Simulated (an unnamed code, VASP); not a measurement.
# Cross-check of C (C/Pt(111)) between VASP and the unnamed code, part 2 of 2

Wanted: the spread between two codes on one cell, functional and k mesh. The cell is taken from a series of runs on this material, whose earlier steps may have relaxed, scaled, displaced or heated it; both programs get it as it stands.

VASP 6.6.1 and the unnamed code.

So far: The starting structure; the unnamed code: single point, PBEsol; VASP: single point, PBEsol.

## Step 3: VASP: single point, PBEsol (continued)

Level of this step: PBEsol, spin-polarised from a ferromagnetic start; plane waves and PAW (C) (VASP).

Numbers of over 12 decimals in the logs are rounded to 6 here.

Parts of OUTCAR (step 3):

```text
ion  position               nearest neighbor table
   1  0.167  0.167  0.644-

  LATTYP: Found a hexagonal cell.
 ALAT       =     5.5437171645
 C/A-ratio  =     4.7186510512

 Subroutine GETGRP returns: Found 24 space group operations
 (whereof  2 operations were pure point group operations)

The static configuration has the point symmetry C_1h.
 The point group associated with its full space group is D_6h.

 Found      7 irreducible k-points:

   k-points           NKPTS =      7   k-points in BZ     NKDIM =      7   number of bands    NBANDS=     10

   dimension x,y,z NGX =    42 NGY =   42 NGZ =  196
   dimension x,y,z NGXF=    84 NGYF=   84 NGZF=  392

   ENCUT  =  520.0 eV  38.22 Ry    6.18 a.u.  10.31 10.31 48.64*2*pi/ulx,y,z

   NELECT =       4.0000    total number of electrons

 k-points in reciprocal lattice and weights: Automatic mesh
   0.00000000  0.00000000  0.00000000       0.028
   0.16666667  0.00000000  0.00000000       0.167
   0.33333333  0.00000000  0.00000000       0.167
   0.50000000  0.00000000  0.00000000       0.083
   0.33333333  0.16666667  0.00000000       0.167
   0.50000000  0.16666667  0.00000000       0.333
  -0.33333333  0.33333333  0.00000000       0.056

 dipolmoment           0.000000      0.000000     -0.000000 electrons x Angstroem

 average (electrostatic) potential at core
       1 -61.2839

 E-fermi :  -5.8536

 spin component 1
 k-point     1 :       0.0000    0.0000    0.0000
  band No.  band energies     occupation
      1     -14.4055      1.00000
      2      -5.9440      0.71178
      3      -5.8630      0.52353
      4      -5.8630      0.52352
      5      -0.7071      0.00000
      6       0.0233      0.00000
      7       0.2400      0.00000
      8       0.7190      0.00000
      9       0.7887      0.00000
    ...

 k-point     2 :       0.1667    0.0000    0.0000
  band No.  band energies     occupation
      1     -14.4027      1.00000
      2      -5.9377      0.69871
      3      -5.8978      0.60878
      4      -5.8703      0.54168
      5      -0.4999      0.00000
      6       0.1924      0.00000
      7       0.4227      0.00000
      8       0.8930      0.00000
      9       0.9754      0.00000
    ...

 k-point     3 :       0.3333    0.0000    0.0000
  band No.  band energies     occupation
      1     -14.3972      1.00000
      2      -5.9649      0.75255
      3      -5.9252      0.67156
      4      -5.8848      0.57741
      5       0.0853      0.00000
      6       0.6999      0.00000
      7       0.9685      0.00000
      8       1.4160      0.00000
      9       1.5236      0.00000
    ...

 k-point     4 :       0.5000    0.0000    0.0000
  band No.  band energies     occupation
      1     -14.3945      1.00000
      2      -5.9972      0.80775
      3      -5.9189      0.65751
      4      -5.8921      0.59490
      5       0.9723      0.00000
      6       0.9824      0.00000
      7       1.4867      0.00000
      8       1.6100      0.00000
      9       1.8717      0.00000
    ...

 k-point     5 :       0.3333    0.1667    0.0000
  band No.  band energies     occupation
      1     -14.3986      1.00000
      2      -5.9419      0.70737
      3      -5.9283      0.67849
      4      -5.8879      0.58494
      5      -0.1040      0.00000
      6       0.5309      0.00000
      7       0.7869      0.00000
      8       1.2418      0.00000
      9       1.3434      0.00000
    ...

 k-point     6 :       0.5000    0.1667    0.0000
  band No.  band energies     occupation
      1     -14.3945      1.00000
      2      -5.9798      0.77935
      3      -5.9189      0.65756
      4      -5.9101      0.63763
      5       0.6327      0.00000
      6       1.2079      0.00000
      7       1.5090      0.00000
      8       1.6272      0.00000
      9       1.9362      0.00000
    ...

  Total       -0.0394616     -0.0394616     -0.0078706     -0.0000000      0.0000000      0.0000000
  in kB       -0.0908099     -0.0908099     -0.0181120     -0.0000000      0.0000000      0.0000000
  external PRESSURE =      -0.0665772 kB  Pullay stress =       0.0000000 kB

  energy-cutoff  :      520.00
  volume of cell :      696.23
      direct lattice vectors                 reciprocal lattice vectors
     5.543717165  0.000000000  0.000000000     0.180384383 -0.104144972  0.000000000
     2.771858582  4.800999896  0.000000000    -0.000000000  0.208289944  0.000000000
     0.000000000  0.000000000 26.158866826     0.000000000  0.000000000  0.038227956

 POSITION                                       TOTAL-FORCE (eV/Angst)
 -----------------------------------------------------------------------------------
      1.38593      0.80017     16.83449         0.000000      0.000000      0.000000
 -----------------------------------------------------------------------------------
    total drift:                               -0.000000     -0.000000     -0.000000

  FREE ENERGIE OF THE ION-ELECTRON SYSTEM (eV)
  ---------------------------------------------------
  free  energy   TOTEN  =        -1.4716647005 eV

  energy  without entropy=       -1.2842945989  energy(sigma->0) =       -1.37797965

 vacuum level on the upper side and lower side of the slab         0.141         0.141

 total charge
# of ion       s       p       d       tot
------------------------------------------
    1        1.043   0.950   0.000   1.993

 magnetization (x)
# of ion       s       p       d       tot
------------------------------------------
    1        0.030   0.950   0.000   0.980

[... 6 further parts left out ...]
```

## Step 4: Comparison

Known differences besides the potentials themselves: VASP starts from the moments at which the unnamed code ended; the cutoff is 420 eV in the unnamed code and 520 eV in VASP; the unnamed code makes its cores anew for this functional, VASP keeps those of its PBE data sets; site moments are counted in spheres of each program's own size. Total energies have different zeros and are not compared.

The two programs side by side:

| quantity | unnamed code | VASP | difference |
| --- | --- | --- | --- |
| total moment (μB) | 2.00 | 2.00 | 0.00 |
| moment on C1 (μB) | 1.98 | 0.98 | +1.00 |
| work function, lower of the two faces (eV) | 6.00 | 5.99 | 0.00 |
| work function, higher of the two faces (eV) | 6.00 | 5.99 | 0.00 |

Where the cell holds vacuum, a pressure given here is an average over it and none of the material. The total moments and the pattern agree; the site moments differ because the programs count them in spheres of different size.

## Step 5: Results

```
difference in work function, higher of the two faces (single point, PBEsol) : 0.0013 eV
```

The difference in work function, higher of the two faces is 0.0013 eV (single point, PBEsol). VASP runs on this material, other cells and data sets included, that failed, so that no pair exists: single point, PBEsol (crashed) and single point, PBEsol (not converged). Such differences can come from data sets, numerical settings and the points named under the comparisons, not from the functional's error against experiment.

Run times and hardware (SCF, PBEsol, spin-polarised, C, 1 atom, k-mesh 6×6×1), on shared hosts:

| program | cutoff | hardware | wall time |
| --- | --- | --- | --- |
| VASP | 520 eV | 4 MPI ranks of AMD EPYC 7R43 (Zen 3) | not given |
| unnamed code | 420 eV | 4 threads of Intel Xeon Platinum 8259CL at 2.50GHz (Skylake/Cascade Lake) | 6.2 s |

[Lines on the potential files, build, host, timing and source positions are cut from VASP's logs without a mark.]

[Logs are printed without paths, hosts, clocks, repeated set-up lines and the standing remarks that a program may print on its own settings, such as how far it seeks lower states.]

[Hosts, paths, dates, database ids (printed as entryN), source tags and the programs' standing remarks are cut or masked in the printed files.]

[VASP runs that did not converge can be left out without a line of their own.]
